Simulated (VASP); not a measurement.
A 71-atom supercell of SiC (4h) holds C vacancy in charge state +2. It is relaxed twice, with the total moment held at 0 and at 2 μB. Method: PBE GGA, VASP's PBE PAW potentials (set 64) (plane waves; VASP). Numerical set-up: PREC = Normal, LREAL = Auto, ISYM = 0, NELECT = 282.0, EDIFF = 1E-5, 400 eV cut-off, 1×1×1 Γ-centred mesh, Gaussian smearing of 0.050 eV, potentials Si C.

The cell is charged, with a uniform compensating background. The supercell is sampled at Γ alone, which is coarse: total energies, pressure and levels can be off, energies of defects by several tenths of an eV.

Task: Which spin state lies lower, and by how much?

Result: The state with 0 μB lies lower, by 1.58 eV.

The cell is a supercell with a defect, built from SiC (4h).
